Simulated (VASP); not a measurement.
VASP runs on Ni3Sn (space group Pm-3m) share one base input (PBEsol GGA, plane waves, VASP's PBE PAW potentials (set 64)) and change the settings named in each case.

**POSCAR**
```
Ni3Sn
1.0
  3.6895600000   0.0000000000   0.0000000000
  0.0000000000   3.6895600000   0.0000000000
  0.0000000000   0.0000000000   3.6895600000
Ni Sn
3 1
Cart
  0.0000000000   1.8447800000   1.8447800000
  1.8447800000   0.0000000000   1.8447800000
  1.8447800000   1.8447800000   0.0000000000
  0.0000000000   0.0000000000   0.0000000000
```

**INCAR**
```
SYSTEM = Ni3Sn
PREC = Accurate; ENCUT = 300; LREAL = .FALSE.
LASPH = .TRUE.
EDIFF = 1E-6; NELM = 100; ALGO = Normal
LMAXMIX = 4
ISMEAR = 0; SIGMA = 0.136
GGA = PS
ISIF = 2
LWAVE = .FALSE.; LCHARG = .FALSE.
```

KPOINTS:
```
Automatic mesh
0
Gamma
9 9 9
0 0 0
```

POTCAR, in this order: Ni Sn_d (PBE.64 set). Program: vasp_std.

| change | E (eV/atom) | P (GPa) | −TS (eV) |
|---|---|---|---|
| base run | -5.9005 | -1.97 | -0.0185 |
| GGA removed, POTCAR Ni Sn_d (LDA.64 set) | ? | ? | ? |
| GGA_COMPAT = .FALSE., LNONCOLLINEAR = .TRUE., LSORBIT = .TRUE., MAGMOM = 0.0 0.0 0.0 0.0 0.0 0.0 0.0 0.0 0.0 0.0 0.0 0.0, program vasp_ncl | -5.9202 | -2.00 | -0.0184 |
| KPOINTS 3×3×3 Γ-centred mesh | ? | ? | ? |

Fill in the missing entries.

- KPOINTS 3×3×3 Γ-centred mesh, E (eV/atom): -5.8535
- KPOINTS 3×3×3 Γ-centred mesh, P (GPa): -0.71
- KPOINTS 3×3×3 Γ-centred mesh, −TS (eV): -0.0252
- GGA removed, POTCAR Ni Sn_d (LDA.64 set), E (eV/atom): -6.2949
- GGA removed, POTCAR Ni Sn_d (LDA.64 set), P (GPa): -7.76
- GGA removed, POTCAR Ni Sn_d (LDA.64 set), −TS (eV): -0.0179

Energies of different potentials or functionals have different zeros.

The structure comes from a computed database's Ni3Sn entry (Pm-3m); how it stands against other phases isn't given here. The cell was not relaxed at this level. The run is not spin-polarised, so no magnetic state was tried.
